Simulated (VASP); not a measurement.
```
CELL_PARAMETERS angstrom
      0.00000     3.01646     3.01646
      3.01646     0.00000     3.01646
      3.01646     3.01646     0.00000
ATOMIC_POSITIONS crystal
  Sn 0.00000 0.00000 0.00000
  Sn 0.25000 0.25000 0.25000
```

Calculation: r2SCAN meta-GGA, VASP's PBE PAW potentials (set 64) (plane waves; VASP). Run with 500 eV cut-off, 8×8×8 Γ-centred mesh, Gaussian smearing of 0.050 eV, potentials Sn_d.

Energy and stress use the plane-wave basis of the starting cell.

Problem. The ions, cell shape and volume at an external pressure of 30.0 GPa are relaxed. What does this cell relax into?

Solution. 
```
CELL_PARAMETERS angstrom
      0.00000     2.94782     2.94782
      2.94782     0.00000     2.94782
      2.94782     2.94782     0.00000
ATOMIC_POSITIONS crystal
  Sn 0.00000 0.00000 0.00000
  Sn 0.25000 0.25000 0.25000
```
Space group Fd-3m (227), at a tolerance of 0.03 Å.

Problem. How do energy and volume change from the first to the last step?

Solution. The energy (σ→0) changes by +283.8 meV/atom and the volume by -6.7 %, in 5 ionic steps.

The compound is Sn in the diamond structure, grey tin, stable below 13 °C at ambient pressure. This run relaxes it under an external pressure of 30 GPa, where real tin takes denser phases, so the diamond structure is hypothetical here. The starting cell is already compressed, to about 20 GPa, so the changes aren't counted from zero pressure. Symmetry was kept, so distortions that lower it aren't found.
